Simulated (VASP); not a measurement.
A 1×1 slab of W (bcc) (110) against its thickness and the width of the vacuum, ions relaxed. Method: PBE GGA, VASP's PBE PAW potentials (set 64) (plane waves; VASP).

Slab and bulk use different k-meshes, so the surface energy is good to a few per cent at best.

```csv
slab and vacuum,surface energy (J/m²),work function (eV)
"6 layers, 6 Å",3.21,4.37
"6 layers, 8 Å",3.22,4.70
"6 layers, 10 Å",3.22,4.75
"2 layers, 15 Å",3.09,4.58
"3 layers, 15 Å",3.32,4.80
"4 layers, 15 Å",3.24,4.82
"5 layers, 15 Å",3.26,4.73
"6 layers, 15 Å",3.23,4.76
"7 layers, 15 Å",[?],[?]
"6 layers, 20 Å",3.23,4.76
```

Task: Some entries are withheld; supply them.

Result: 
- 7 layers, 15 Å, surface energy (J/m²): 3.23
- 7 layers, 15 Å, work function (eV): 4.80

Runs of the series that failed, ran out of time, didn't relax or are held back are left out.

The cell is a thin slab with vacuum, built from W (bcc).
